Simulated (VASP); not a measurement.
# Ga24HN24F in VASP: relaxation of the atoms with PBE+D3(BJ)

Aim: the relaxation of the atoms of Ga24HN24F with PBE+D3(BJ).

Everything below comes from runs of VASP 6.6.1. Logs are shortened: lines on timing, memory, paths and dates and some standing lists are left out, and cuts for length are marked.

### 1 The slab as given

The cell holds a slab with vacuum, 50 atoms: a = 9.567 Å, b = 10.370 Å, c = 19.182 Å, α = 90.00°, β = 90.00°, γ = 90.00°.

The cell was built by a generator and needn't be a form met in nature.

### 2 Relaxation of the atoms, PBE+D3(BJ)

Input file INCAR:

```
PREC = Accurate
ENCUT = 400
EDIFF = 1E-6
ISMEAR = 0
SIGMA = 0.05
LREAL = Auto
LASPH = T
NELM = 60
ALGO = Normal
ISIF = 2
LWAVE = F
LCHARG = F
GGA = PE
IVDW = 12
IBRION = 2
NSW = 120
EDIFFG = -0.03
ISYM = 0
```

Input file KPOINTS:

```
regular mesh
0
Gamma
  1 1 1
```

Input file POSCAR:

```
Ga24HN24F
1.0
    9.5670000000      0.0000000000      0.0000000000
    0.0000000000     10.3700000000      0.0000000000
    0.0000000000      0.0000000000     19.1823400169
Ga N F H
24 24 1 1
Selective dynamics
Direct
    0.1666666667      0.0000000000      0.1303282080  F F F
    0.0000000000      0.2500000000      0.1783194856  F F F
    0.0000000000      0.0000000000      0.2743020407  T T T
    0.1666666667      0.2500000000      0.3222933183  T T T
    0.1666666667      0.5000000000      0.1303282080  F F F
    0.0000000000      0.7500000000      0.1783194856  F F F
    0.0000000000      0.5000000000      0.2743020407  T T T
    0.1666666667      0.7500000000      0.3222933183  T T T
    0.5000000000      0.0000000000      0.1303282080  F F F
    0.3333333333      0.2500000000      0.1783194856  F F F
    0.3333333333      0.0000000000      0.2743020407  T T T
    0.5000000000      0.2500000000      0.3222933183  T T T
    0.5000000000      0.5000000000      0.1303282080  F F F
    0.3333333333      0.7500000000      0.1783194856  F F F
    0.3333333333      0.5000000000      0.2743020407  T T T
    0.5000000000      0.7500000000      0.3222933183  T T T
    0.8333333333      0.0000000000      0.1303282080  F F F
    0.6666666667      0.2500000000      0.1783194856  F F F
    0.6666666667      0.0000000000      0.2743020407  T T T
    0.8333333333      0.2500000000      0.3222933183  T T T
    0.8333333333      0.5000000000      0.1303282080  F F F
    0.6666666667      0.7500000000      0.1783194856  F F F
    0.6666666667      0.5000000000      0.2743020407  T T T
    0.8333333333      0.7500000000      0.3222933183  T T T
    0.1666666667      0.1885000000      0.1303282080  F F F
    0.0000000000      0.4385000000      0.1783194856  F F F
    0.0000000000      0.1885000000      0.2743020407  T T T
    0.1666666667      0.4385000000      0.3222933183  T T T
    0.1666666667      0.6885000000      0.1303282080  F F F
    0.0000000000      0.9385000000      0.1783194856  F F F
    0.0000000000      0.6885000000      0.2743020407  T T T
    0.1666666667      0.9385000000      0.3222933183  T T T
    0.5000000000      0.1885000000      0.1303282080  F F F
    0.3333333333      0.4385000000      0.1783194856  F F F
    0.3333333333      0.1885000000      0.2743020407  T T T
    0.5000000000      0.4385000000      0.3222933183  T T T
    0.5000000000      0.6885000000      0.1303282080  F F F
    0.3333333333      0.9385000000      0.1783194856  F F F
    0.3333333333      0.6885000000      0.2743020407  T T T
    0.5000000000      0.9385000000      0.3222933183  T T T
    0.8333333333      0.1885000000      0.1303282080  F F F
    0.6666666667      0.4385000000      0.1783194856  F F F
    0.6666666667      0.1885000000      0.2743020407  T T T
    0.8333333333      0.4385000000      0.3222933183  T T T
    0.8333333333      0.6885000000      0.1303282080  F F F
    0.6666666667      0.9385000000      0.1783194856  F F F
    0.6666666667      0.6885000000      0.2743020407  T T T
    0.8333333333      0.9385000000      0.3222933183  T T T
    0.5000000000      0.7500000000      0.4090762655  T T T
    0.5000000000      0.9385000000      0.3754672272  T T T
```

Potentials or basis: VASP PAW PBE potentials, release 64 (Ga_d, N, F, H).

Started as:

```sh
$ cat potpaw_PBE.64/Ga_d/POTCAR potpaw_PBE.64/N/POTCAR potpaw_PBE.64/F/POTCAR potpaw_PBE.64/H/POTCAR > POTCAR
$ mpirun -np 8 vasp_gam > vasp.out
```

OUTCAR:

```text
PREC = Accurate
   ENCUT = 400
   EDIFF = 1E-6
   ISMEAR = 0
   LREAL = Auto
   LASPH = T
   NELM = 60
   ISIF = 2
   GGA = PE
   IVDW = 12
   IBRION = 2
   NSW = 120
   EDIFFG = -0.03
   ISYM = 0
 IVDW          = 12

 ion  position               nearest neighbor table
   1  0.167  0.000  0.130-  38 1.95  30 1.95  25 1.95
   2  0.000  0.250  0.178-  27 1.95  25 1.95  41 1.95  26 1.95
   3  0.000  0.000  0.274-  30 1.95  32 1.95  48 1.95  27 1.95
   4  0.167  0.250  0.322-  35 1.95  27 1.95  28 1.95
   5  0.167  0.500  0.130-  34 1.95  26 1.95  29 1.95
   6  0.000  0.750  0.178-  31 1.95  29 1.95  45 1.95  30 1.95
   7  0.000  0.500  0.274-  26 1.95  28 1.95  44 1.95  31 1.95
   8  0.167  0.750  0.322-  39 1.95  31 1.95  32 1.95
   9  0.500  0.000  0.130-  38 1.95  46 1.95  33 1.95
  10  0.333  0.250  0.178-  35 1.95  25 1.95  33 1.95  34 1.95
  11  0.333  0.000  0.274-  38 1.95  32 1.95  40 1.95  35 1.95
  12  0.500  0.250  0.322-  35 1.95  43 1.95  36 1.95
  13  0.500  0.500  0.130-  34 1.95  42 1.95  37 1.95
  14  0.333  0.750  0.178-  39 1.95  29 1.95  37 1.95  38 1.95
  15  0.333  0.500  0.274-  34 1.95  28 1.95  36 1.95  39 1.95
  16  0.500  0.750  0.322-  49 1.66  47 1.95  39 1.95  40 1.95
  17  0.833  0.000  0.130-  46 1.95  30 1.95  41 1.95
[... 16 lines left out ...]
  34  0.333  0.438  0.178-  15 1.95   5 1.95  13 1.95  10 1.95
  35  0.333  0.188  0.274-  10 1.95   4 1.95  12 1.95  11 1.95
  36  0.500  0.438  0.322-  15 1.95  23 1.95  12 1.95
  37  0.500  0.688  0.130-  14 1.95  22 1.95  13 1.95
  38  0.333  0.938  0.178-  11 1.95   1 1.95   9 1.95  14 1.95
  39  0.333  0.688  0.274-  14 1.95   8 1.95  16 1.95  15 1.95
  40  0.500  0.938  0.322-  50 1.02  19 1.95  11 1.95  16 1.95
  41  0.833  0.188  0.130-  18 1.95   2 1.95  17 1.95
  42  0.667  0.438  0.178-  23 1.95  21 1.95  13 1.95  18 1.95
  43  0.667  0.188  0.274-  18 1.95  20 1.95  12 1.95  19 1.95
  44  0.833  0.438  0.322-  23 1.95   7 1.95  20 1.95
  45  0.833  0.688  0.130-  22 1.95   6 1.95  21 1.95
  46  0.667  0.938  0.178-  19 1.95  17 1.95   9 1.95  22 1.95
  47  0.667  0.688  0.274-  22 1.95  24 1.95  16 1.95  23 1.95
  48  0.833  0.938  0.322-  19 1.95   3 1.95  24 1.95
  49  0.500  0.750  0.409-  16 1.66
  50  0.500  0.938  0.375-  40 1.02

IMPORTANT INFORMATION: All symmetrisations will be switched off!
NOSYMM: (Re-)initialisation of all symmetry stuff for point group C_1.

----------------------------------------------------------------------------------------

                                     Primitive cell

  volume of cell :    1903.0759

  direct lattice vectors                    reciprocal lattice vectors
     9.567000000  0.000000000  0.000000000     0.104525975  0.000000000  0.000000000
     0.000000000 10.370000000  0.000000000     0.000000000  0.096432015  0.000000000
     0.000000000  0.000000000 19.182340017     0.000000000  0.000000000  0.052131283

  length of vectors
     9.567000000 10.370000000 19.182340017     0.104525975  0.096432015  0.052131283

  position of ions in fractional coordinates (direct lattice)
     0.166666667  0.000000000  0.130328208
[... 155 lines left out ...]
   NFREE  =      1    steps in history (QN), initial steepest desc. (CG)
   ISIF   =      2    stress and relaxation
   ISYM   =      0    0-nonsym 1-usesym 2-fastsym
   POTIM  = 0.5000    time-step for ionic-motion
   TEBEG  =    0.0;   TEEND  =   0.0 temperature during run
   PSTRESS=    0.0 pullay stress
   NELECT =     440.0000    total number of electrons
   NUPDOWN=      -1.0000    fix difference up-down
   EMIN   =  10.00;   EMAX   =-10.00  energy-range for DOS
   EFERMI =   0.00;   METHOD = LEGACY
   ISMEAR =     0;   SIGMA  =   0.05  broadening in eV -4-tet -1-fermi 0-gaus
   EFERMI_NEDOS =   21; number of points for ismear=-14 and -15
   IALGO  =     38    algorithm
   IMIX   =      4    mixing-type and parameters
     AMIX     =   0.40;   BMIX     =  1.00
     AMIX_MAG =   1.60;   BMIX_MAG =  1.00
  volume/ion in A,a.u.               =      38.06       256.85
  Fermi-wavevector in a.u.,A,eV,Ry     =   1.004786  1.898771 13.736380  1.009595
  Thomas-Fermi vector in A             =   2.137424
   LORBIT       =      0    0 simple, 1 ext, 2 COOP (PROOUT), +10 PAW based schemes
   GGA     = PE    functional components
   LHFCALC =     F    Hartree Fock is set to
   AEXX    =    0.0000 exact exchange contribution
   IVDW    =    12    specifies the selected vdW correction
   LEPSILON=     F    determine dielectric tensor
   LRPA    =     F    only Hartree local field effects (RPA)
 conjugate gradient relaxation of ions
 non-spin polarized calculation
 Gauss-broadening in eV      SIGMA  =   0.05
  energy-cutoff  :      400.00
  volume of cell :     1903.08
 maximum number of plane-waves:     17267
 NGX is ok and might be reduce to    64
   NGX = 31   NGY = 33   NGZ = 63

--------------------------------------- Ionic step        1  -------------------------------------------

 number of electron     439.9999838 magnetization

 Free energy of the ion-electron system (eV)
  ---------------------------------------------------
  ext. energy  EPLUGINS =         0.00000000
  ---------------------------------------------------
  free energy    TOTEN  =      -275.99263509 eV

  energy without entropy =     -275.99263506  energy(sigma->0) =     -275.99263508

------------------------ aborting loop because EDIFF is reached ----------------------------------------

 Edisp (eV)   -7.75524

 E8    (eV) :    -3.2642
[... 249 lines left out ...]
  FREE ENERGIE OF THE ION-ELECTRON SYSTEM (eV)
  ---------------------------------------------------
  free  energy   TOTEN  =      -285.6689512060 eV

  energy  without entropy=     -285.6689512060  energy(sigma->0) =     -285.66895121

[... ionic steps 4 to 32 ...]

--------------------------------------- Ionic step       33  -------------------------------------------

 number of electron     439.9999965 magnetization

------------------------ aborting loop because EDIFF is reached ----------------------------------------
[... 171 lines left out ...]
--------------------------------------- Ionic step       35  -------------------------------------------

 number of electron     439.9999969 magnetization

 Free energy of the ion-electron system (eV)
  ---------------------------------------------------
  ext. energy  EPLUGINS =         0.00000000
  ---------------------------------------------------
  free energy    TOTEN  =      -279.17117051 eV

  energy without entropy =     -279.17117051  energy(sigma->0) =     -279.17117051

 E-fermi :  -1.7710     XC(G=0):  -4.2438

 val. band max:       -2.0651717204   @ k =   0.0000   0.0000   0.0000
 cond. band min:      -1.3156069045   @ k =   0.0000   0.0000   0.0000
 fundamental gap:      0.7495648159
 Fermi energy:        -1.7709892122

 k-point     1 :       0.0000    0.0000    0.0000
  band No.  band energies     occupation
      1     -23.9744      2.00000
      2     -18.4348      2.00000
      3     -18.1691      2.00000
      4     -17.9974      2.00000
      5     -17.9675      2.00000
      6     -17.9000      2.00000
[... 224 lines left out ...]
    231       1.0696      0.00000
    232       2.1993      0.00000
 [bands above 232 left out]

------------------------ aborting loop because EDIFF is reached ----------------------------------------

 Edisp (eV)   -7.76000

 E8    (eV) :    -3.2691
[... 73 lines left out ...]
  FREE ENERGIE OF THE ION-ELECTRON SYSTEM (eV)
  ---------------------------------------------------
  free  energy   TOTEN  =      -286.9311722047 eV

  energy  without entropy=     -286.9311722047  energy(sigma->0) =     -286.93117220

 reached required accuracy - stopping structural energy minimisation
```

Wall time 40 min (8 MPI ranks of Intel Xeon Platinum 8488C (Sapphire Rapids), shared host); peak memory 0.41 GiB.

Results:

```
Free energy                : -286.9312 eV
Energy gained by relaxing  : 63.7 meV/atom
Ionic steps                : 35
Band gap on the k mesh     : 0.75 eV, direct
Dispersion energy per atom : -0.155 eV
```

The path:
```
step  energy change (eV)  largest force (eV/Å)  pressure (GPa)
   1              0.0000                4.5424           -1.56
   2             -1.8899                3.9247           -1.46
   3             -1.9211                3.4020           -1.53
   4             -2.6399                3.8392           -1.03
   5             -2.6632                2.8183           -1.12
   6             -2.6340                3.3964           -0.87
   7             -2.9113                2.4803           -1.03
   8             -2.9912                2.4777           -0.96
   9             -3.0003                2.4784           -0.98
  10             -3.0468                2.4716           -1.01
  11             -3.0485                2.4699           -1.01
  12             -3.0845                2.4729           -1.02
  13             -3.0960                2.4755           -1.03
  14             -3.1171                2.4762           -1.04
  15             -3.1189                2.4766           -1.04
  16             -3.1318                2.4745           -1.07
  17             -3.1325                2.4740           -1.07
  18             -3.1420                2.4710           -1.08
  19             -3.1494                2.4649           -1.09
  20             -3.1589                2.4647           -1.08
  21             -3.1638                2.4646           -1.07
  22             -3.1712                2.4632           -1.07
  23             -3.1720                2.4626           -1.07
  24             -3.1760                2.4590           -1.08
  25             -3.1761                2.4589           -1.08
  26             -3.1794                2.4554           -1.08
  27             -3.1803                2.4523           -1.09
  28             -3.1815                2.4523           -1.09
  29             -3.1816                2.4523           -1.09
  30             -3.1822                2.4528           -1.09
  31             -3.1822                2.4528           -1.10
  32             -3.1827                2.4531           -1.10
  33             -3.1828                2.4533           -1.10
  34             -3.1831                2.4531           -1.09
  35             -3.1833                2.4529           -1.09
```

Final structure:
```cif
data_structure
_symmetry_space_group_name_H-M 'P 1'
_symmetry_Int_Tables_number 1
_cell_length_a 9.5670
_cell_length_b 10.3700
_cell_length_c 19.1823
_cell_angle_alpha 90.000
_cell_angle_beta 90.000
_cell_angle_gamma 90.000
_cell_volume 1903.08
loop_
_atom_site_label
_atom_site_type_symbol
_atom_site_fract_x
_atom_site_fract_y
_atom_site_fract_z
_atom_site_occupancy
Ga1 Ga 0.16667 0.00000 0.13033 1
Ga2 Ga 0.00000 0.25000 0.17832 1
Ga3 Ga 0.00000 0.00277 0.28294 1
Ga4 Ga 0.16690 0.26802 0.31155 1
Ga5 Ga 0.16667 0.50000 0.13033 1
Ga6 Ga 0.00000 0.75000 0.17832 1
Ga7 Ga 0.00000 0.50372 0.28206 1
Ga8 Ga 0.16828 0.76593 0.31219 1
Ga9 Ga 0.50000 0.00000 0.13033 1
Ga10 Ga 0.33333 0.25000 0.17832 1
Ga11 Ga 0.32886 0.00249 0.27792 1
Ga12 Ga 0.50000 0.26949 0.31032 1
Ga13 Ga 0.50000 0.50000 0.13033 1
Ga14 Ga 0.33333 0.75000 0.17832 1
Ga15 Ga 0.33271 0.50642 0.28150 1
Ga16 Ga 0.50000 0.75160 0.32796 1
Ga17 Ga 0.83333 0.00000 0.13033 1
Ga18 Ga 0.66667 0.25000 0.17832 1
Ga19 Ga 0.67114 0.00249 0.27792 1
Ga20 Ga 0.83310 0.26802 0.31155 1
Ga21 Ga 0.83333 0.50000 0.13033 1
Ga22 Ga 0.66667 0.75000 0.17832 1
Ga23 Ga 0.66729 0.50642 0.28150 1
Ga24 Ga 0.83171 0.76593 0.31219 1
N1 N 0.16667 0.18850 0.13033 1
N2 N 0.00000 0.43850 0.17832 1
N3 N 0.00000 0.18859 0.28132 1
N4 N 0.16700 0.44237 0.32211 1
N5 N 0.16667 0.68850 0.13033 1
N6 N 0.00000 0.93850 0.17832 1
N7 N 0.00000 0.68950 0.28153 1
N8 N 0.16747 0.94164 0.32296 1
N9 N 0.50000 0.18850 0.13033 1
N10 N 0.33333 0.43850 0.17832 1
N11 N 0.33365 0.18768 0.28138 1
N12 N 0.50000 0.44318 0.32042 1
N13 N 0.50000 0.68850 0.13033 1
N14 N 0.33333 0.93850 0.17832 1
N15 N 0.33534 0.69208 0.27972 1
N16 N 0.50000 0.94000 0.32062 1
N17 N 0.83333 0.18850 0.13033 1
N18 N 0.66667 0.43850 0.17832 1
N19 N 0.66635 0.18768 0.28138 1
N20 N 0.83300 0.44237 0.32211 1
N21 N 0.83333 0.68850 0.13033 1
N22 N 0.66667 0.93850 0.17832 1
N23 N 0.66466 0.69208 0.27972 1
N24 N 0.83253 0.94164 0.32296 1
F1 F 0.50000 0.72377 0.42089 1
H1 H 0.50000 0.97087 0.37155 1
```

Caveat: the cutoff is under 1.25 times the usual one of these potentials, so pressure, stress and relaxed cells hold a basis-set (Pulay) error.
